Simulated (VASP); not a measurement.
# CaZrN2 (R-3m) in VASP: single point with HSE06

Aim: the single point of CaZrN2 with HSE06.

All numbers are computed with VASP 6.6.1; they aren't measurements. Logs are shortened: lines on timing, memory, paths and dates and some standing lists are left out, and cuts for length are marked.

## 1. The cell of the first run

The structure is trigonal, space group R-3m (No. 166). The conventional cell has a = 3.326 Å, b = 3.326 Å, c = 16.875 Å, α = 90.00°, β = 90.00°, γ = 120.00°. Within 3.5 Å of Ca (site symmetry -3m) lie 6 N at 2.51 Å and 6 Ca at 3.33 Å and 6 Zr at 3.41 Å. Zr (site symmetry -3m) has 6 N at 2.27 Å within 3.0 Å. N (site symmetry 3m) has 3 Zr at 2.27 Å and 3 Ca at 2.51 Å and 3 N at 3.08 Å within 3.1 Å.

## 2. Single point, HSE06 (strain +0.5%)

The input, POSCAR:

```
CaZrN2
1.0
    1.6632357112      0.9602695856      5.6248525962
   -1.6632357112      0.9602695856      5.6248525962
    0.0000000000     -1.9205391712      5.6248525962
Ca Zr N
1 1 2
Direct
    1.0000000000      0.0000000000      0.0000000000
    0.5000000000      0.5000000000      0.5000000000
    0.2380003807      0.2380003807      0.2380003807
    0.7619996193      0.7619996193      0.7619996193
```

The input, INCAR.step1:

```
SYSTEM = CaZrN2
PREC = Accurate
ENCUT = 520
EDIFF = 1E-5
ISMEAR = 0
SIGMA = 0.01
LREAL = .FALSE.
LASPH = .TRUE.
NELM = 100
ALGO = Normal
ISIF = 2
LWAVE = .TRUE.
LCHARG = .FALSE.
GGA = PE
NBANDS = 24
KPAR = 4
```

The input, INCAR.step2:

```
SYSTEM = CaZrN2
PREC = Accurate
ENCUT = 520
EDIFF = 1E-6
ISMEAR = 0
SIGMA = 0.01
LREAL = .FALSE.
LASPH = .TRUE.
NELM = 100
ALGO = Normal
ISIF = 2
LWAVE = .FALSE.
LCHARG = .FALSE.
GGA = PE
LHFCALC = .TRUE.
HFSCREEN = 0.2079
PRECFOCK = Normal
ISTART = 1
NBANDS = 24
KPAR = 4
```

The input, KPOINTS:

```
Automatic mesh
0
G
  6 6 6
  0 0 0
```

Potentials or basis: VASP PAW PBE potentials, release 64 (Ca_sv, Zr_sv, N).

Started as:

```bash
> cat potpaw_PBE.64/Ca_sv/POTCAR potpaw_PBE.64/Zr_sv/POTCAR potpaw_PBE.64/N/POTCAR > POTCAR
> cp INCAR.step1 INCAR
> mpirun -np 4 vasp_std > vasp.out
> cp INCAR.step2 INCAR
> mpirun -np 4 vasp_std > vasp.out
```

OUTCAR:

```text
SYSTEM = CaZrN2
   PREC = Accurate
   ENCUT = 520
   EDIFF = 1E-6
   ISMEAR = 0
   LREAL = .FALSE.
   LASPH = .TRUE.
   NELM = 100
   ISIF = 2
   GGA = PE
   LHFCALC = .TRUE.
   HFSCREEN = 0.2079
   PRECFOCK = Normal
   ISTART = 1

 ion  position               nearest neighbor table
   1  0.000  0.000  0.000-   2 3.41   2 3.41   2 3.41   2 3.41   2 3.41   2 3.41
   2  0.500  0.500  0.500-   3 2.27   3 2.27   4 2.27   4 2.27   3 2.27   4 2.27   1 3.41   1 3.41
                             1 3.41   1 3.41   1 3.41   1 3.41
   3  0.238  0.238  0.238-   2 2.27   2 2.27   2 2.27
   4  0.762  0.762  0.762-   2 2.27   2 2.27   2 2.27

  LATTYP: Found a trigonal (rhomboedric) cell.
 ALAT       =     5.9436888745
 COS(alpha) =     0.8433878463

  Lattice vectors:

 A1 = (   1.6632357112,   0.9602695856,   5.6248525962)
 A2 = (  -1.6632357112,   0.9602695856,   5.6248525962)
 A3 = (   0.0000000000,  -1.9205391712,   5.6248525962)

Analysis of symmetry for initial positions (statically):
=====================================================================
 Subroutine PRICEL returns:
 Original cell was already a primitive cell.

 Routine SETGRP: Setting up the symmetry group for a
 trigonal (rhombohedral) supercell.

 Subroutine GETGRP returns: Found 12 space group operations
 (whereof 12 operations were pure point group operations)
 out of a pool of 12 trial point group operations.

The static configuration has the point symmetry D_3d.

Analysis of symmetry for dynamics (positions and initial velocities):
=====================================================================
 Subroutine PRICEL returns:
 Original cell was already a primitive cell.

 Routine SETGRP: Setting up the symmetry group for a
 trigonal (rhombohedral) supercell.

 Subroutine GETGRP returns: Found 12 space group operations
 (whereof 12 operations were pure point group operations)
 out of a pool of 12 trial point group operations.

The dynamic configuration has the point symmetry D_3d.

 Subroutine INISYM returns: Found 12 space group operations
 (whereof 12 operations are pure point group operations),
 and found     1 'primitive' translations

----------------------------------------------------------------------------------------

                                     Primitive cell
[... 95 lines left out ...]
   EDIFF  = 0.1E-05   stopping-criterion for ELM
   LREAL  =      F    real-space projection
   EDIFFG = 0.1E-04   stopping-criterion for IOM
   NSW    =      0    number of steps for IOM
   IBRION =     -1    ionic relax: 0-MD 1-quasi-New 2-CG
   NFREE  =      0    steps in history (QN), initial steepest desc. (CG)
   ISIF   =      2    stress and relaxation
   ISYM   =      3    0-nonsym 1-usesym 2-fastsym
   POTIM  = 0.5000    time-step for ionic-motion
   TEBEG  =    0.0;   TEEND  =   0.0 temperature during run
   PSTRESS=    0.0 pullay stress
   NELECT =      32.0000    total number of electrons
   NUPDOWN=      -1.0000    fix difference up-down
   EMIN   =  10.00;   EMAX   =-10.00  energy-range for DOS
   EFERMI =   0.00;   METHOD = LEGACY
   ISMEAR =     0;   SIGMA  =   0.01  broadening in eV -4-tet -1-fermi 0-gaus
   EFERMI_NEDOS =   21; number of points for ismear=-14 and -15
   IALGO  =     38    algorithm
   IMIX   =      1    mixing-type and parameters
     AMIX     =   0.40;   BMIX     =  1.00
     AMIX_MAG =   1.60;   BMIX_MAG =  1.00
  volume/ion in A,a.u.               =      13.48        90.94
  Fermi-wavevector in a.u.,A,eV,Ry     =   1.375905  2.600083 25.757378  1.893114
  Thomas-Fermi vector in A             =   2.501198
   LORBIT       =      0    0 simple, 1 ext, 2 COOP (PROOUT), +10 PAW based schemes
   GGA     = PE    functional components
   LHFCALC =     T    Hartree Fock is set to
   PRECFOCK=normal    Normal, Fast or Accurate (Low or Medium for compatibility)
   ENCUT4O =  -1.0   cutoff for four orbital integrals eV
   NKREDX  =     1    reduce k-point grid by
   NKREDY  =     1    reduce k-point grid by
   NKREDZ  =     1    reduce k-point grid by
   AEXX    =    0.2500 exact exchange contribution
   HFSCREEN=    0.2079 screening length (either q_TF or 0.3 A-1)
   HFSCREENC=   0.2079 screening length for correlation (either q_TF or 0.3 A-1)
   ENCUTFOCK=  -1.0 apply spherical cutoff to Coloumb kernel
   IVDW    =     0    specifies the selected vdW correction
   LEPSILON=     F    determine dielectric tensor
   LRPA    =     F    only Hartree local field effects (RPA)
 non-spin polarized calculation
 Gauss-broadening in eV      SIGMA  =   0.01
  energy-cutoff  :      520.00
  volume of cell :       53.90
 maximum number of plane-waves:      1464
 NGX is ok and might be reduce to    48
  NGX = 36; NGY = 36; NGZ = 36

 number of electron      32.0000000 magnetization

 Free energy of the ion-electron system (eV)
  ---------------------------------------------------
  ext. energy  EPLUGINS =         0.00000000
  ---------------------------------------------------
  free energy    TOTEN  =       -38.67492531 eV

  energy without entropy =      -38.67492531  energy(sigma->0) =      -38.67492531

 E-fermi :   6.0551     XC(G=0):  -9.3012

 val. band max:        5.8949140728   @ k =   0.0000   0.0000   0.0000
 cond. band min:       7.3060755008   @ k =   0.5000   0.5000   0.0000
 fundamental gap:      1.4111614280
 Fermi energy:         6.0550660554

 k-point     1 :       0.0000    0.0000    0.0000
  band No.  band energies     occupation
      1     -45.4845      2.00000
      2     -36.0405      2.00000
      3     -22.3432      2.00000
      4     -21.8071      2.00000
      5     -21.8071      2.00000
      6     -15.7480      2.00000
[... 637 lines left out ...]
     23      14.7878      0.00000
     24      15.1985      0.00000

 [... further k-points ...]
[... 5 lines left out ...]
  --------------------------------------------------------------------------------------
  -------------------------------------------------------------------------------------
  Total       -1.3177387     -1.3177387     -1.0624975      0.0000000      0.0000000      0.0000000
  in kB      -39.1679188    -39.1679188    -31.5812374      0.0000000      0.0000000      0.0000000
  external PRESSURE =     -36.6390250 kB  Pullay stress =       0.0000000 kB

 VOLUME and BASIS-vectors are now :
 -----------------------------------------------------------------------------
  energy-cutoff  :      520.00
  volume of cell :       53.90
      direct lattice vectors                 reciprocal lattice vectors
     1.663235711  0.960269586  5.624852596     0.300618846  0.173562372  0.059260812
    -1.663235711  0.960269586  5.624852596    -0.300618846  0.173562372  0.059260812
     0.000000000 -1.920539171  5.624852596     0.000000000 -0.347124743  0.059260812

 POSITION                                       TOTAL-FORCE (eV/Angst)
 -----------------------------------------------------------------------------------
      0.00000      0.00000      0.00000         0.000000     -0.000000     -0.000000
      0.00000      0.00000      8.43728         0.000000     -0.000000      0.000000
      0.00000      0.00000      4.01615         0.000000     -0.000000     -0.184965
      0.00000      0.00000     12.85841         0.000000      0.000000      0.184965
 -----------------------------------------------------------------------------------
    total drift:                               -0.000000      0.000001      0.000003

  FREE ENERGIE OF THE ION-ELECTRON SYSTEM (eV)
  ---------------------------------------------------
  free  energy   TOTEN  =       -38.6749253055 eV

  energy  without entropy=      -38.6749253055  energy(sigma->0) =      -38.67492531
```

OUTCAR.step1:

```text
SYSTEM = CaZrN2
   PREC = Accurate
   ENCUT = 520
   EDIFF = 1E-5
   ISMEAR = 0
   LREAL = .FALSE.
[... 880 lines left out ...]
      0.00000      0.00000      8.43728        -0.000000     -0.000000      0.000000
      0.00000      0.00000      4.01615         0.000000      0.000000      0.032812
      0.00000      0.00000     12.85841         0.000000     -0.000000     -0.032812
 -----------------------------------------------------------------------------------
    total drift:                                0.000000      0.000000     -0.000000

  FREE ENERGIE OF THE ION-ELECTRON SYSTEM (eV)
  ---------------------------------------------------
  free  energy   TOTEN  =       -33.2407150621 eV

  energy  without entropy=      -33.2407150621  energy(sigma->0) =      -33.24071506
```

OSZICAR.step1:

```text
N       E                     dE             d eps       ncg     rms          rms(c)
DAV:   1     0.290302930953E+03    0.29030E+03   -0.16508E+04  1536   0.135E+03
DAV:   2    -0.180979319191E+02   -0.30840E+03   -0.29018E+03  1832   0.385E+02
DAV:   3    -0.390121779755E+02   -0.20914E+02   -0.20659E+02  2544   0.933E+01
DAV:   4    -0.400457276532E+02   -0.10335E+01   -0.10327E+01  1952   0.161E+01
DAV:   5    -0.400674044732E+02   -0.21677E-01   -0.21676E-01  2288   0.209E+00    0.226E+01
DAV:   6    -0.334206748320E+02    0.66467E+01   -0.35063E+01  1872   0.301E+01    0.920E+00
DAV:   7    -0.332727738534E+02    0.14790E+00   -0.34233E+00  2456   0.972E+00    0.638E+00
DAV:   8    -0.332494359967E+02    0.23338E-01   -0.31559E-01  2000   0.407E+00    0.108E+00
DAV:   9    -0.332394836332E+02    0.99524E-02   -0.53057E-02  2072   0.156E+00    0.659E-01
DAV:  10    -0.332405729014E+02   -0.10893E-02   -0.43088E-03  2192   0.537E-01    0.219E-01
DAV:  11    -0.332406940265E+02   -0.12113E-03   -0.10297E-03  1888   0.256E-01    0.741E-02
DAV:  12    -0.332407129715E+02   -0.18945E-04   -0.13954E-04  2016   0.979E-02    0.192E-02
DAV:  13    -0.332407150621E+02   -0.20906E-05   -0.14946E-05  1512   0.317E-02
   1 F= -.33240715E+02 E0= -.33240715E+02  d E =-.385278-153
```

Wall time 2.2 h (4 MPI ranks of AMD EPYC 9R45 (Zen 5), shared host); peak memory 0.47 GiB.

What came out:

* Free energy: -38.6749 eV
* Pressure: -3.7 GPa
* Largest force: 0.185 eV/Å
* Band gap on the k mesh: 1.41 eV (least direct gap 2.16 eV)

Forces on the atoms (eV/Å):
```
Ca   0.000  0.000  0.000
Zr   0.000  0.000  0.000
N    0.000  0.000 -0.185
N    0.000  0.000  0.185
```

Caveat: the cell differs from its parent crystal (strain +0.5%); the cell stands under tension; the PAW data sets were made with another functional, which shifts forces and pressure a little.
